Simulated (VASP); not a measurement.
## Ba₂Ge (distorted antifluorite): one LDA single-point calculation in two programs

```
Ge Ba
1.0
     0.13110    4.06950    3.96490
     4.11540    0.13820    3.95780
     4.25300    4.20000    0.00060
Ge Ba
1 2
Direct
  0.98180 0.00600 0.00020
  0.25100 0.24320 0.27000
  0.75960 0.77730 0.72800
```

Datasets and cutoffs are each program's own. VASP's cell holds 34 valence electrons and the unnamed code's 34. LDA means the Perdew–Zunger form with relativistic exchange in VASP and the Perdew–Wang form in the unnamed code. The unnamed code's stress includes a Pulay correction; VASP's doesn't.

Cutoffs: 520 eV in VASP, 420 eV in the unnamed code. k meshes: 6×6×4 and 6×6×4.

|  | VASP | unnamed code |
| --- | --- | --- |
| gap between bands v and c on the k mesh | 0.05 eV | 0.01 eV |
| least direct gap on the k mesh | 0.13 eV | 0.13 eV |
| pressure | -2.3 GPa | -2.6 GPa |
| largest force | 0.27 eV/Å | 0.27 eV/Å |

Forces (eV/Å), VASP:

| atom | Fx | Fy | Fz |
| --- | --- | --- | --- |
| Ge | -0.013 | 0.143 | 0.151 |
| Ba | -0.026 | -0.232 | 0.104 |
| Ba | 0.039 | 0.088 | -0.255 |

unnamed code:

```tsv
atom	Fx	Fy	Fz
Ge	-0.014	0.135	0.143
Ba	-0.024	-0.219	0.107
Ba	0.038	0.084	-0.250
```

Timing: the LDA single point behind this (3 atoms in its input) took 3.6 min on one MPI rank of Intel Xeon Platinum 8488C. Command: `mpirun -np 1 vasp_std`. The host was shared, so the time is rough.
